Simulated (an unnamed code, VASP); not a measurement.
# SnO: VASP beside the unnamed code, part 2 of 2

Aim: how closely do two programs agree when they are given the same cell, functional and k mesh? The cell is generated by rule, not measured, and may not be a known phase. The cell is taken from a series of runs on this material, whose earlier steps may have relaxed or scaled it; both programs get it as it stands.

VASP 6.6.1 and the unnamed code.

So far. Step 2 (unnamed code: single point, PBEsol): The run ends at a pressure of 0.18 GPa, with forces up to 0.47 eV/Å. Step 5 (VASP: single point, PBEsol): The run ends at a pressure of 0.59 GPa, with forces up to 0.48 eV/Å.

The structure was built from a prototype and need not be the compound's stable phase.

**6. The unnamed code: single point, PBEsol**

Level of this step: the unnamed code beside VASP: Kohn-Sham DFT, plane waves, PBEsol (unnamed code).

The same cell, functional, mesh and smearing now go to the unnamed code, which takes its cutoff from its data sets.

The cell is taken from a series of runs on this material, whose earlier steps may have relaxed or scaled it; both programs get it as it stands.

input.yaml reads:

```yaml
crystal:
  lattice:
    - [-3.0805550157, 0.0, 0.0]
    - [0.0, -3.0805550157, -3.0805550157]
    - [0.0, -3.0805550157, 3.0805550157]
  atoms:
    - { symbol: Sn, position: [0.0, -0.0037034545, 0.0] }
    - { symbol: Sn, position: [0.0, 0.5037034545, 0.5] }
    - { symbol: O, position: [0.5, -0.0504985274, 0.5] }
    - { symbol: O, position: [0.5, 0.5504985274, 0.0] }
kpoints:
  mp_grid: { grid: [12, 8, 8] }
hamiltonian:
  xc: pbesol
scf:
  occupations: { method: methfessel_paxton, width: 0.15 }
output:
  forces: true
  stress: true
  eigenvalues: true
```

Run with:

```console
$ dft run input.yaml --threads 4 --pin off --max-ram 7168MiB --backend cpu --events-out ev --progress --plain --runs-dir out
```

Numbers of over 12 decimals in the logs are rounded to 6 here.

The program printed:

```text
[...]
Crystal: 4 atoms, lattice volume = 58.468 Å³
Basis set: ecut = 420 eV, 1139 PW (Γ), exchange–correlation on 48×60×60 points (8 copies of the dense FFT grid, shifted against one another)
Bands: 24, of which v1, the nominal top of the filled ones, is band 20 counted from 1 (19 counted from 0)
Symmetry: 8 space group operations
[...]
k-points: 175 of 768
[...]
--- Band table (eV; the first three rows and the last of 175) ---
  k-point 0: bands = [... 16 lower, 9.0844, 9.4612, 9.7384, 10.1082, 15.2135, 15.2325, 19.9524, 20.1981]
  k-point 1: bands = [... 16 lower, 9.1396, 9.6498, 9.6729, 10.0907, 15.0150, 15.2796, 19.0477, 19.1025]
  k-point 2: bands = [... 16 lower, 9.2920, 9.8216, 10.0297, 10.2022, 14.5685, 15.3913, 17.8924, 17.9648]
  k-point 174: bands = [... 16 lower, 7.4768, 7.4768, 10.2214, 10.2214, 15.3278, 15.3278, 15.5237, 15.5237]
[key lines of the parts left out:]
SCF converged after 6 iterations
Free energy (F): -13018.599977 eV
Fermi energy:    11.834789 eV
P = ⅓ Tr σ = 0.5806 GPa (5.806 kbar)
```

Run time: 2.7 s. Hardware: 4 threads of Arm Neoverse V2, shared host.

The run ends at a pressure of 0.58 GPa, with forces up to 0.50 eV/Å.

**7. Differences**

Compared:

```
      quantity  unnamed  VASP  difference
pressure (GPa)    0.58  0.59       -0.01
```

Forces (eV/Å; atoms numbered as in POSCAR):

```csv
atom,"unnamed code x, y, z","VASP x, y, z"
Sn1,"0.000, 0.295, 0.295","0.000, 0.277, 0.277"
Sn2,"0.000, -0.295, -0.295","0.000, -0.277, -0.277"
O3,"0.000, 0.354, 0.354","0.000, 0.342, 0.342"
O4,"0.000, -0.354, -0.354","0.000, -0.342, -0.342"
```

The forces differ by 13 meV/Å r.m.s., which is 5.0 % of the r.m.s. force of 0.25 eV/Å (both taken over all components).

**8. VASP: single point, PBEsol**

With cell and atoms fixed, the geometry can't cause a difference; cores, projectors, grids and the points listed under the comparison can.

INCAR reads:

```
SYSTEM = SnO
PREC = Accurate
ENCUT = 600
EDIFF = 1E-06
NELM = 120
ISMEAR = 1
SIGMA = 0.15
LREAL = .FALSE.
ALGO = Normal
GGA = PS
NBANDS = 26
LORBIT = 11
LWAVE = .FALSE.
LCHARG = .FALSE.
ISIF = 2
LASPH = .TRUE.
GGA_COMPAT = .FALSE.
KPAR = 2
```

POSCAR reads:

```
SnO
1.0
   -3.0805550157      0.0000000000      0.0000000000
    0.0000000000     -3.0805550157     -3.0805550157
    0.0000000000     -3.0805550157      3.0805550157
Sn O
2 2
Direct
    0.0000000000      0.9946131571      0.0000000000
    0.0000000000      0.5053868429      0.5000000000
    0.5000000000      0.9265475965      0.5000000000
    0.5000000000      0.5734524035      0.0000000000
```

KPOINTS reads:

```
Automatic mesh
0
Gamma
12 8 8
0 0 0
```

Potentials, in the order of the species: Sn_d and O (PBE family, release 64).

Run with:

```console
$ mpirun -np 2 vasp_std
```

The program printed:

```text
[... set-up lines as in an earlier step ...]
 entering main loop
       N       E                     dE             d eps       ncg     rms          rms(c)
DAV:   1     0.430526252850E+03    0.43053E+03   -0.22051E+04  9470   0.269E+03
DAV:   2     0.384616668502E+02   -0.39206E+03   -0.38171E+03  9486   0.594E+02
DAV:   3    -0.217944435262E+02   -0.60256E+02   -0.58711E+02 10578   0.194E+02
DAV:   4    -0.246579517207E+02   -0.28635E+01   -0.28456E+01 10340   0.439E+01
[...]
DAV:  12    -0.215237097356E+02    0.81942E-05   -0.13648E-04  9848   0.805E-02    0.128E-02
DAV:  13    -0.215237097540E+02   -0.18350E-07   -0.11497E-05  9718   0.244E-02    0.487E-03
DAV:  14    -0.215237094704E+02    0.28363E-06   -0.56890E-07  4824   0.666E-03
   1 F= -.21523709E+02 E0= -.21523759E+02  d E =0.147239E-03
```

Parts of OUTCAR (step 8):

```text
  Total       -1.5186503      1.6439333      1.6439333      0.0000000      0.1109332      0.0000000
  in kB      -41.6151502     45.0482455     45.0482455      0.0000000      3.0398706      0.0000000
  external PRESSURE =      16.1604470 kB  Pullay stress =       0.0000000 kB

 POSITION                                       TOTAL-FORCE (eV/Angst)
 -----------------------------------------------------------------------------------
      0.00000     -3.06396     -3.06396         0.000000      0.268460      0.268460
      0.00000     -3.09715     -0.01659         0.000000     -0.268460     -0.268460
     -1.54028     -4.39456     -1.31400         0.000000      0.235208      0.235208
     -1.54028     -1.76655     -1.76655         0.000000     -0.235208     -0.235208
 -----------------------------------------------------------------------------------
    total drift:                                0.000000      0.000000      0.000000

  FREE ENERGIE OF THE ION-ELECTRON SYSTEM (eV)
  ---------------------------------------------------
  free  energy   TOTEN  =       -21.5237094704 eV

  energy  without entropy=      -21.5238567093  energy(sigma->0) =      -21.52375855

[... 2 parts as in an earlier step ...]

[... 1 further part left out ...]
[key lines of the parts left out:]
E-fermi :   8.4691
```

The run ends at a pressure of 1.62 GPa, with forces up to 0.38 eV/Å.

**9. The unnamed code: single point, PBEsol**

The same cell, functional, mesh and smearing now go to the unnamed code, which takes its cutoff from its data sets.

The cell is taken from a series of runs on this material, whose earlier steps may have relaxed or scaled it; both programs get it as it stands.

input.yaml, the sections that differ from step 6:

```yaml
crystal:
  lattice:
    - [-3.0805550157, 0.0, 0.0]
    - [0.0, -3.0805550157, -3.0805550157]
    - [0.0, -3.0805550157, 3.0805550157]
  atoms:
    - { symbol: Sn, position: [0.0, -0.0053868429, 0.0] }
    - { symbol: Sn, position: [0.0, 0.5053868429, 0.5] }
    - { symbol: O, position: [0.5, -0.0734524035, 0.5] }
    - { symbol: O, position: [0.5, 0.5734524035, 0.0] }
# kpoints, hamiltonian, scf, output: as in step 6
```

Run with:

```console
$ dft run input.yaml --threads 4 --pin off --max-ram 7168MiB --backend cpu --events-out ev --progress --plain --runs-dir out
```

The program printed:

```text
[...]
Crystal: 4 atoms, lattice volume = 58.468 Å³
Basis set: ecut = 420 eV, 1139 PW (Γ), exchange–correlation on 48×60×60 points (8 copies of the dense FFT grid, shifted against one another)
Bands: 24, of which v1, the nominal top of the filled ones, is band 20 counted from 1 (19 counted from 0)
Symmetry: 8 space group operations
[...]
k-points: 175 of 768
[...]
--- Band table (eV; the first three rows and the last of 175) ---
  k-point 0: bands = [... 16 lower, 8.8904, 9.6862, 10.0157, 10.1164, 14.9611, 14.9820, 19.6521, 20.3514]
  k-point 1: bands = [... 16 lower, 8.9467, 9.8909, 9.9834, 9.9914, 14.8655, 15.0211, 18.9901, 19.2718]
  k-point 2: bands = [... 16 lower, 9.1034, 9.8928, 9.9124, 10.3838, 14.6202, 15.0974, 17.8963, 18.1312]
  k-point 174: bands = [... 16 lower, 7.6955, 7.6955, 10.2385, 10.2385, 15.2066, 15.2066, 15.5542, 15.5542]
[key lines of the parts left out:]
SCF converged after 7 iterations
Free energy (F): -13018.695588 eV
Fermi energy:    11.850984 eV
P = ⅓ Tr σ = 1.5821 GPa (15.821 kbar)
```

Elapsed: 2.7 s, on 4 threads of Arm Neoverse V2, shared host.

The run ends at a pressure of 1.58 GPa, with forces up to 0.42 eV/Å.

**10. Differences**

Both answers:

```csv
quantity,unnamed code,VASP,difference
pressure (GPa),1.58,1.62,-0.03
```

Forces (eV/Å; atoms numbered as in POSCAR):

```csv
atom,"unnamed code x, y, z","VASP x, y, z"
Sn1,"0.000, 0.294, 0.294","0.000, 0.268, 0.268"
Sn2,"0.000, -0.294, -0.294","0.000, -0.268, -0.268"
O3,"0.000, 0.251, 0.251","0.000, 0.235, 0.235"
O4,"0.000, -0.251, -0.251","0.000, -0.235, -0.235"
```

The forces differ by 17 meV/Å r.m.s., which is 8.3 % of the r.m.s. force of 0.21 eV/Å (both taken over all components).

**11. Summary of results**

```
r.m.s. force difference (single point, PBEsol) : 4.1 % of the r.m.s. force
r.m.s. force difference (single point, PBEsol) : 5.0 % of the r.m.s. force
r.m.s. force difference (single point, PBEsol) : 8.3 % of the r.m.s. force
```

The r.m.s. force difference is 8.3 % of the r.m.s. force (single point, PBEsol), beyond the 3 % picked in this series as the mark of a large difference. No further run was made for the single point, PBEsol pair, so its cause stays open. 5 further runs on this material are not shown. How closely two codes agree says nothing of how well the functional describes the real material.

[Lines on the potential files, build, host, timing and source positions are cut from VASP's logs without a mark.]

[Logs are printed without paths, hosts, clocks, repeated set-up lines and the standing remarks that a program may print on its own settings, such as how far it seeks lower states.]

[Hosts, paths, dates, database ids (printed as entryN), source tags and the programs' standing remarks are cut or masked in the printed files.]
